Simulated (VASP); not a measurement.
All values below come from LDA (Ceperley-Alder, Perdew-Zunger), VASP's LDA PAW potentials (set 64) (plane waves; VASP).

VASP input:

File POSCAR:
```
NbC
1
   -0.0000000000     2.1926813171     2.1926813171
    2.1926813171    -0.0000000000     2.1926813171
    2.1926813171     2.1926813171     0.0000000000
Nb C
1 1
Direct
  0.0000000000   0.0000000000   0.0000000000
  0.5000000000   0.5000000000   0.5000000000
```

### KPOINTS
```
Regular mesh
0
gamma
 14 14 14
0 0 0
```

### INCAR
```
ISMEAR = 1   ! Methfessel-Paxton
ENCUT = 620
LWAVE = F
NELM = 100
EDIFF = 1E-6   ! SCF stop (eV)
SIGMA = 0.1   ! width (eV)
EDIFFG = -0.02   ! ionic stop
SYSTEM = NbC
PSTRESS = 100   ! kbar
LMAXMIX = 4
LASPH = T
IBRION = 2   ! conjugate gradients
LREAL = F   ! projection in real space or not
LCHARG = F
NSW = 40
PREC = Accurate
ALGO = Normal   ! blocked Davidson
ISIF = 3   ! ions, shape and volume
```

POTCAR, in this order: Nb_sv C (LDA.64 set). Program: vasp_std.

The resulting files:

File OSZICAR:
```
       N       E                     dE             d eps       ncg     rms          rms(c)
DAV:   1     0.182580858480E+03    0.18258E+03   -0.10208E+04  2496   0.165E+03
DAV:   2    -0.136760224185E+02   -0.19626E+03   -0.18740E+03  2912   0.573E+02
DAV:   3    -0.256173428968E+02   -0.11941E+02   -0.11473E+02  3736   0.117E+02
DAV:   4    -0.263368053518E+02   -0.71946E+00   -0.71394E+00  3696   0.267E+01
DAV:   5    -0.263763718120E+02   -0.39566E-01   -0.39521E-01  3984   0.543E+00    0.139E+01
DAV:   6    -0.227573776275E+02    0.36190E+01   -0.18491E+01  4088   0.406E+01    0.408E+00
DAV:   7    -0.226388342465E+02    0.11854E+00   -0.66992E-01  3784   0.959E+00    0.265E+00
DAV:   8    -0.226294559250E+02    0.93783E-02   -0.11333E-01  3044   0.330E+00    0.674E-01
DAV:   9    -0.226267268633E+02    0.27291E-02   -0.25661E-02  3520   0.117E+00    0.320E-01
DAV:  10    -0.226269328336E+02   -0.20597E-03   -0.15090E-03  3888   0.483E-01    0.150E-01
DAV:  11    -0.226267710859E+02    0.16175E-03   -0.74173E-04  3188   0.215E-01    0.299E-02
DAV:  12    -0.226267743585E+02   -0.32726E-05   -0.37826E-05  3876   0.686E-02    0.222E-02
DAV:  13    -0.226267734847E+02    0.87389E-06   -0.15154E-05  3968   0.592E-02    0.125E-02
DAV:  14    -0.226267732702E+02    0.21444E-06   -0.54386E-07  1684   0.126E-02
   1 F= -.21310803E+02 E0= -.21310495E+02  d E =-.213108E+02
```

### OUTCAR
```
------------------------ aborting loop because EDIFF is reached ----------------------------------------
  FORCE on cell =-STRESS in cart. coord.  units (eV):
  Direction    XX          YY          ZZ          XY          YZ          ZX
  --------------------------------------------------------------------------------------
  Total        1.3052640      1.3052640      1.3052640      0.0000000     -0.0000000      0.0000000
  in kB       99.1864609     99.1864609     99.1864609      0.0000000     -0.0000000      0.0000000
  external PRESSURE =      -0.8135391 kB  Pullay stress =     100.0000000 kB
  volume of cell :       21.08
      direct lattice vectors                 reciprocal lattice vectors
     0.000000000  2.192681317  2.192681317    -0.228031313  0.228031313  0.228031313
     2.192681317  0.000000000  2.192681317     0.228031313 -0.228031313  0.228031313
     2.192681317  2.192681317  0.000000000     0.228031313  0.228031313 -0.228031313
  FREE ENERGIE OF THE ION-ELECTRON SYSTEM (eV)
  ---------------------------------------------------
  free  energy   TOTEN  =       -22.6267732702 eV

  energy  without entropy=      -22.6258482357  energy(sigma->0) =      -22.62646493
  enthalpy is  TOTEN    =       -21.3108033521 eV   P V=        1.3159699181

 reached required accuracy - stopping structural energy minimisation
```
(Selected blocks of OUTCAR.)

File OUTCAR:
```
 val. band max:       13.3633874931   @ k =  -0.2143   0.2143   0.0714

 cond. band min:      13.3700045308   @ k =   0.0714   0.0000   0.0000


 Fermi energy:        13.3635759193

 k-point     1 :       0.0000    0.0000    0.0000
  band No.  band energies     occupation
      1     -42.0361      2.00000
      2     -17.8615      2.00000
      3     -17.8615      2.00000
      4     -17.8615      2.00000
      5      -0.2987      2.00000
      6      11.8516      2.00000
      7      11.8516      2.00000
      8      11.8516      2.00000
      9      13.0210      2.00001
     10      13.0210      2.00001
     11      13.0210      2.00001
     12      13.6885     -0.00004

 k-point     2 :       0.0714    0.0000    0.0000
  band No.  band energies     occupation
      1     -42.0292      2.00000
      2     -17.9176      2.00000
      3     -17.8666      2.00000
      4     -17.8666      2.00000
      5      -0.1558      2.00000
      6      11.2580      2.00000
      7      11.5991      2.00000
      8      11.5991      2.00000
      9      12.3816      2.00000
     10      12.3816      2.00000
     11      13.3700      0.89144
     12      14.8570     -0.00000

 k-point     3 :       0.1429    0.0000    0.0000
  band No.  band energies     occupation
      1     -42.0097      2.00000
      2     -18.0721      2.00000
      3     -17.8806      2.00000
      4     -17.8806      2.00000
      5       0.2539      2.00000
      6      10.1816      2.00000
      7      10.6078      2.00000
      8      10.6078      2.00000
      9      12.5947      2.00000
     10      12.5947      2.00000
     11      13.8301     -0.00000
     12      16.4450      0.00000

 k-point     4 :       0.2143    0.0000    0.0000
  band No.  band energies     occupation
      1     -41.9813      2.00000
      2     -18.2891      2.00000
      3     -17.9008      2.00000
      4     -17.9008      2.00000
      5       0.8802      2.00000
      6       9.0129      2.00000
...
```

The compound is NbC in the rock salt structure. It was relaxed first under an external pressure of 10 GPa. The electron count is odd and the run is not spin-polarised, which forces a metal.
